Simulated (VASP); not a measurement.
# MgRh3 (Fm-3m) in VASP: notebook

Runs on MgRh3. Level: PBEsol. Tasks: single point.

All numbers are computed with VASP 6.6.1; they aren't measurements. Logs are shortened: lines on timing, memory, paths and dates and some standing lists are left out, and cuts for length are marked.

**1. The cell of the first run**

It takes space group Fm-3m (No. 225, cubic). Conventional cell: a = 6.105 Å, b = 6.105 Å, c = 6.105 Å, α = 90.00°, β = 90.00°, γ = 90.00°. Mg (site symmetry m-3m) has 14 Rh at 2.64 to 3.05 Å within 3.5 Å. Within 3.5 Å of Rh (site symmetry m-3m) lie 8 Rh at 2.64 Å and 6 Mg at 3.05 Å. Within 3.5 Å of Rh (site symmetry -43m) lie 4 Mg at 2.64 Å and 10 Rh at 2.64 to 3.05 Å.

**2. Single point, PBEsol**

The input, INCAR:

```
SYSTEM = MgRh3
PREC = Accurate
ENCUT = 600
EDIFF = 1E-6
ISMEAR = 1
SIGMA = 0.05
LREAL = .FALSE.
LASPH = .TRUE.
NELM = 120
ALGO = Normal
ISIF = 2
LWAVE = .FALSE.
LCHARG = .TRUE.
GGA = PS
LELF = .TRUE.
LVHAR = .TRUE.
NBANDS = 32
GGA_COMPAT = .FALSE.
```

The input, KPOINTS:

```
Automatic mesh
0
G
  7 7 7
  0 0 0
```

The input, POSCAR:

```
MgRh3
1.0
    0.0000000000      3.0525917284      3.0525917284
    3.0525917284      0.0000000000      3.0525917284
    3.0525917284      3.0525917284      0.0000000000
Mg Rh
1 3
Direct
    0.0000000000      0.0000000000      0.0000000000
    0.5000000000      0.5000000000      0.5000000000
    0.2500000000      0.2500000000      0.2500000000
    0.7500000000      0.7500000000      0.7500000000
```

Potentials or basis: VASP PAW PBE potentials, release 64 (Mg, Rh_pv).

Run with:

```sh
> cat potpaw_PBE.64/Mg/POTCAR potpaw_PBE.64/Rh_pv/POTCAR > POTCAR
> mpirun -np 1 vasp_std > vasp.out
```

OUTCAR:

```text
SYSTEM = MgRh3
   PREC = Accurate
   ENCUT = 600
   EDIFF = 1E-6
   ISMEAR = 1
   LREAL = .FALSE.
   LASPH = .TRUE.
   NELM = 120
   ISIF = 2
   GGA = PS

 ion  position               nearest neighbor table
   1  0.000  0.000  0.000-   3 2.64   4 2.64   4 2.64   4 2.64   4 2.64   3 2.64   3 2.64   3 2.64
                             2 3.05   2 3.05   2 3.05   2 3.05   2 3.05   2 3.05
   2  0.500  0.500  0.500-   3 2.64   4 2.64   3 2.64   3 2.64   3 2.64   4 2.64   4 2.64   4 2.64
                             1 3.05   1 3.05   1 3.05   1 3.05   1 3.05   1 3.05
   3  0.250  0.250  0.250-   1 2.64   2 2.64   1 2.64   1 2.64   1 2.64   2 2.64   2 2.64   2 2.64
                             4 3.05   4 3.05   4 3.05   4 3.05   4 3.05   4 3.05
   4  0.750  0.750  0.750-   1 2.64   2 2.64   2 2.64   2 2.64   2 2.64   1 2.64   1 2.64   1 2.64
                             3 3.05   3 3.05   3 3.05   3 3.05   3 3.05   3 3.05

  LATTYP: Found a face centered cubic cell.
 ALAT       =     6.1051834568

  Lattice vectors:

 A1 = (   0.0000000000,   3.0525917284,   3.0525917284)
 A2 = (   3.0525917284,   0.0000000000,   3.0525917284)
 A3 = (   3.0525917284,   3.0525917284,   0.0000000000)

Analysis of symmetry for initial positions (statically):
=====================================================================
 Subroutine PRICEL returns:
 Original cell was already a primitive cell.

 Routine SETGRP: Setting up the symmetry group for a
 face centered cubic supercell.

 Subroutine GETGRP returns: Found 48 space group operations
 (whereof 48 operations were pure point group operations)
 out of a pool of 48 trial point group operations.

The static configuration has the point symmetry O_h .

Analysis of symmetry for dynamics (positions and initial velocities):
=====================================================================
 Subroutine PRICEL returns:
 Original cell was already a primitive cell.

 Routine SETGRP: Setting up the symmetry group for a
 face centered cubic supercell.

 Subroutine GETGRP returns: Found 48 space group operations
 (whereof 48 operations were pure point group operations)
 out of a pool of 48 trial point group operations.

The dynamic configuration has the point symmetry O_h .

 Subroutine INISYM returns: Found 48 space group operations
 (whereof 48 operations are pure point group operations),
 and found     1 'primitive' translations

----------------------------------------------------------------------------------------

                                     Primitive cell

  volume of cell :      56.8900

  direct lattice vectors                    reciprocal lattice vectors
     0.000000000  3.052591728  3.052591728    -0.163795242  0.163795242  0.163795242
     3.052591728  0.000000000  3.052591728     0.163795242 -0.163795242  0.163795242
     3.052591728  3.052591728  0.000000000     0.163795242  0.163795242 -0.163795242

  length of vectors
     4.317016623  4.317016623  4.317016623     0.283701681  0.283701681  0.283701681

  position of ions in fractional coordinates (direct lattice)
     0.000000000  0.000000000  0.000000000
     0.500000000  0.500000000  0.500000000
     0.250000000  0.250000000  0.250000000
     0.750000000  0.750000000  0.750000000

  ion indices of the primitive-cell ions
   primitive index   ion index
                 1           1
                 2           2
                 3           3
                 4           4

----------------------------------------------------------------------------------------

 KPOINTS: Automatic mesh

Automatic generation of k-mesh.
 Grid dimensions read from file:
 generate k-points for:    7    7    7

 Generating k-lattice:

  Cartesian coordinates                     Fractional coordinates (reciprocal lattice)
    -0.023399320  0.023399320  0.023399320     0.142857143  0.000000000  0.000000000
     0.023399320 -0.023399320  0.023399320     0.000000000  0.142857143  0.000000000
     0.023399320  0.023399320 -0.023399320     0.000000000  0.000000000  0.142857143

  Length of vectors
     0.040528812  0.040528812  0.040528812

  Shift w.r.t. Gamma in fractional coordinates (k-lattice)
     0.000000000  0.000000000  0.000000000

 Subroutine IBZKPT returns following result:
 ===========================================

 Found     20 irreducible k-points:

 Following reciprocal coordinates:
            Coordinates               Weight
  0.000000  0.000000  0.000000      1.000000
  0.142857  0.000000  0.000000      8.000000
  0.285714  0.000000  0.000000      8.000000
  0.428571  0.000000  0.000000      8.000000
  0.142857  0.142857  0.000000      6.000000
  0.285714  0.142857  0.000000     24.000000
[... 12 lines left out ...]
 -0.428571  0.428571  0.142857     24.000000
 -0.285714  0.428571  0.142857     24.000000
   k-points           NKPTS =     20   k-points in BZ     NKDIM =     20   number of bands    NBANDS=     32
   number of dos      NEDOS =    301   number of ions     NIONS =      4
   total plane-waves  NPLWV =  46656
   dimension x,y,z NGX =    36 NGY =   36 NGZ =   36
   dimension x,y,z NGXF=    72 NGYF=   72 NGZF=   72
   ions per type =               1   3
   NGX,Y,Z   is equivalent  to a cutoff of  13.86, 13.86, 13.86 a.u.
   NGXF,Y,Z  is equivalent  to a cutoff of  27.73, 27.73, 27.73 a.u.
 SYSTEM =  MgRh3
   PREC   = accura    normal or accurate (medium, high low for compatibility)
   ISTART =      0    job   : 0-new  1-cont  2-samecut
   ICHARG =      2    charge: 1-file 2-atom 10-const
   ISPIN  =      1    spin polarized calculation?
   LNONCOLLINEAR =      F non collinear calculations
   LSORBIT =      F    spin-orbit coupling
   LASPH  =      T    aspherical Exc in radial PAW
   ENCUT  =  600.0 eV  44.10 Ry    6.64 a.u.   8.62  8.62  8.62*2*pi/ulx,y,z
   NELM   =    120;   NELMIN=  2; NELMDL= -5     # of ELM steps
   EDIFF  = 0.1E-05   stopping-criterion for ELM
   LREAL  =      F    real-space projection
   EDIFFG = 0.1E-04   stopping-criterion for IOM
   NSW    =      0    number of steps for IOM
   IBRION =     -1    ionic relax: 0-MD 1-quasi-New 2-CG
   NFREE  =      0    steps in history (QN), initial steepest desc. (CG)
   ISIF   =      2    stress and relaxation
   ISYM   =      2    0-nonsym 1-usesym 2-fastsym
   POTIM  = 0.5000    time-step for ionic-motion
   TEBEG  =    0.0;   TEEND  =   0.0 temperature during run
   PSTRESS=    0.0 pullay stress
   NELECT =      47.0000    total number of electrons
   NUPDOWN=      -1.0000    fix difference up-down
   EMIN   =  10.00;   EMAX   =-10.00  energy-range for DOS
   EFERMI =   0.00;   METHOD = LEGACY
   ISMEAR =     1;   SIGMA  =   0.05  broadening in eV -4-tet -1-fermi 0-gaus
   EFERMI_NEDOS =   21; number of points for ismear=-14 and -15
   IALGO  =     38    algorithm
   IMIX   =      4    mixing-type and parameters
     AMIX     =   0.40;   BMIX     =  1.00
     AMIX_MAG =   1.60;   BMIX_MAG =  1.00
  volume/ion in A,a.u.               =      14.22        95.98
  Fermi-wavevector in a.u.,A,eV,Ry     =   1.536133  2.902870 32.105717  2.359704
  Thomas-Fermi vector in A             =   2.642824
   LORBIT       =      0    0 simple, 1 ext, 2 COOP (PROOUT), +10 PAW based schemes
   GGA     = PS    functional components
   LHFCALC =     F    Hartree Fock is set to
   AEXX    =    0.0000 exact exchange contribution
   IVDW    =     0    specifies the selected vdW correction
   LEPSILON=     F    determine dielectric tensor
   LRPA    =     F    only Hartree local field effects (RPA)
 non-spin polarized calculation
 Methfessel and Paxton  Order N= 1 SIGMA  =   0.05
  energy-cutoff  :      600.00
  volume of cell :       56.89
 maximum number of plane-waves:      1917
   NGX = 17   NGY = 17   NGZ = 17

 number of electron      46.9999998 magnetization

 Free energy of the ion-electron system (eV)
  ---------------------------------------------------
  ext. energy  EPLUGINS =         0.00000000
  ---------------------------------------------------
  free energy    TOTEN  =       -26.04146493 eV

  energy without entropy =      -26.03969348  energy(sigma->0) =      -26.04087445

 E-fermi :   9.2791     XC(G=0): -13.0215

 val. band max:        9.2788734630   @ k =   0.4286   0.4286   0.0000
 cond. band min:       9.2804610732   @ k =   0.4286   0.1429   0.0000
 fundamental gap:      0.0015876102
 Fermi energy:         9.2791435855

 k-point     1 :       0.0000    0.0000    0.0000
  band No.  band energies     occupation
      1     -37.0101      2.00000
      2     -37.0101      2.00000
      3     -37.0101      2.00000
      4     -36.8380      2.00000
      5     -36.8380      2.00000
      6     -36.8380      2.00000
[... 24 lines left out ...]
     31      17.4904      0.00000
     32      17.5534      0.00000

 k-point     2 :       0.1429    0.0000    0.0000
  band No.  band energies     occupation
      1     -37.0206      2.00000
      2     -37.0205      2.00000
      3     -37.0194      2.00000
      4     -36.8279      2.00000
      5     -36.8279      2.00000
      6     -36.8106      2.00000
[... 24 lines left out ...]
     31      17.4888      0.00000
     32      18.1637      0.00000

 k-point     3 :       0.2857    0.0000    0.0000
  band No.  band energies     occupation
      1     -37.0407      2.00000
      2     -37.0407      2.00000
      3     -37.0233      2.00000
      4     -36.8091      2.00000
      5     -36.8091      2.00000
      6     -36.7741      2.00000
[... 24 lines left out ...]
     31      17.3104      0.00000
     32      18.6709      0.00000

 k-point     4 :       0.4286    0.0000    0.0000
  band No.  band energies     occupation
      1     -37.0545      2.00000
      2     -37.0545      2.00000
      3     -37.0121      2.00000
      4     -36.7967      2.00000
      5     -36.7967      2.00000
      6     -36.7898      2.00000
[... 514 lines left out ...]
     31      19.6173      0.00000
     32      20.5463      0.00000

 k-point    19 :      -0.4286    0.4286    0.1429
  band No.  band energies     occupation
      1     -37.1076      2.00000
      2     -37.0768      2.00000
      3     -36.9643      2.00000
      4     -36.8419      2.00000
      5     -36.7456      2.00000
      6     -36.7403      2.00000
[... 24 lines left out ...]
     31      20.2257      0.00000
     32      21.5909      0.00000

 k-point    20 :      -0.2857    0.4286    0.1429
  band No.  band energies     occupation
      1     -37.1070      2.00000
      2     -37.0465      2.00000
      3     -37.0028      2.00000
      4     -36.8477      2.00000
      5     -36.7485      2.00000
      6     -36.7381      2.00000
[... 24 lines left out ...]
     31      19.5092      0.00000
     32      20.1553      0.00000

------------------------ aborting loop because EDIFF is reached ----------------------------------------

  FORCE on cell =-STRESS in cart. coord.  units (eV):
  Direction    XX          YY          ZZ          XY          YZ          ZX
  --------------------------------------------------------------------------------------
  -------------------------------------------------------------------------------------
  Total       -0.0553319     -0.0553319     -0.0553319     -0.0000000     -0.0000000     -0.0000000
  in kB       -1.5582971     -1.5582971     -1.5582971     -0.0000000     -0.0000000     -0.0000000
  external PRESSURE =      -1.5582971 kB  Pullay stress =       0.0000000 kB

 VOLUME and BASIS-vectors are now :
 -----------------------------------------------------------------------------
  energy-cutoff  :      600.00
  volume of cell :       56.89
      direct lattice vectors                 reciprocal lattice vectors
     0.000000000  3.052591728  3.052591728    -0.163795242  0.163795242  0.163795242
     3.052591728  0.000000000  3.052591728     0.163795242 -0.163795242  0.163795242
     3.052591728  3.052591728  0.000000000     0.163795242  0.163795242 -0.163795242

 POSITION                                       TOTAL-FORCE (eV/Angst)
 -----------------------------------------------------------------------------------
      0.00000      0.00000      0.00000        -0.000000      0.000000     -0.000000
      3.05259      3.05259      3.05259        -0.000000      0.000000     -0.000000
      1.52630      1.52630      1.52630        -0.000000     -0.000000      0.000000
      4.57889      4.57889      4.57889         0.000000      0.000000     -0.000000
 -----------------------------------------------------------------------------------
    total drift:                                0.000000      0.000000      0.000000

  FREE ENERGIE OF THE ION-ELECTRON SYSTEM (eV)
  ---------------------------------------------------
  free  energy   TOTEN  =       -26.0414649294 eV

  energy  without entropy=      -26.0396934795  energy(sigma->0) =      -26.04087445
```

Run time: 89 s. Hardware: 1 thread of Intel Xeon (Emerald Rapids), shared host; peak memory 0.22 GiB.

Results:

```
Free energy            : -26.0415 eV
Pressure               : -0.2 GPa
Band gap on the k mesh : zero (an odd number of electrons rules out a gap without spin polarisation)
```

Levels at points of the mesh, in eV from the Fermi level:
```csv
k point,band 20,band 21,band 22,band 23,band 24,band 25,band 26,band 27
"(0.00, 0.00, 0.00)",-0.42,-0.42,-0.22,-0.22,0.06,0.06,7.43,7.43
```

Caveat: the PAW data sets were made with another functional, which shifts forces and pressure a little.

**3. Single point, PBEsol**

This run uses another cell than the first one, of 14.08 Å³/atom.

The input, INCAR:

```
SYSTEM = MgRh3
PREC     = Accurate       ! precision mode
ENCUT    = 600            ! plane-wave cutoff, eV
EDIFF    = 1E-6           ! SCF threshold, eV
ISMEAR   = 1              ! smearing method
SIGMA    = 0.05           ! smearing width, eV
LREAL    = .False.        ! projectors in reciprocal space
LASPH    = .True.         ! aspherical terms in the spheres
NELM     = 120            ! most SCF steps
ALGO     = Normal         ! electronic algorithm
ISIF     = 2              ! what is computed and relaxed
LWAVE    = .False.        ! write WAVECAR
LCHARG   = .False.        ! write CHGCAR
GGA      = PS             ! functional
NBANDS   = 32             ! bands
GGA_COMPAT= .False.
```

The input, KPOINTS:

```
Automatic mesh
0
Gamma
  7 7 7
  0 0 0
```

The input, POSCAR:

```
MgRh3
1.0
    0.0000000000      3.0423823153      3.0423823153
    3.0423823153      0.0000000000      3.0423823153
    3.0423823153      3.0423823153      0.0000000000
Mg Rh
1 3
Direct
    0.0000000000      0.0000000000      0.0000000000
    0.5000000000      0.5000000000      0.5000000000
    0.2500000000      0.2500000000      0.2500000000
    0.7500000000      0.7500000000      0.7500000000
```

Potentials or basis: VASP PAW PBE potentials, release 64 (Mg, Rh_pv).

Run with:

```sh
> cat potpaw_PBE.64/Mg/POTCAR potpaw_PBE.64/Rh_pv/POTCAR > POTCAR
> mpirun -np 1 vasp_std > vasp.out
```

It took 38 s on 1 thread of Intel Xeon 8481C, shared host; peak memory 0.22 GiB.

It converged, with:

```yaml
Free_energy: -26.0380 eV
Pressure: 1.8 GPa
Band_gap_on_the_k_mesh: zero (an odd number of electrons rules out a gap without spin polarisation)
```

Levels at points of the mesh, in eV from the Fermi level:
```csv
k point,band 20,band 21,band 22,band 23,band 24,band 25,band 26,band 27
"(0.00, 0.00, 0.00)",-0.42,-0.42,-0.22,-0.22,0.06,0.06,7.48,7.48
```

Caveat: the PAW data sets were made with another functional, which shifts forces and pressure a little.
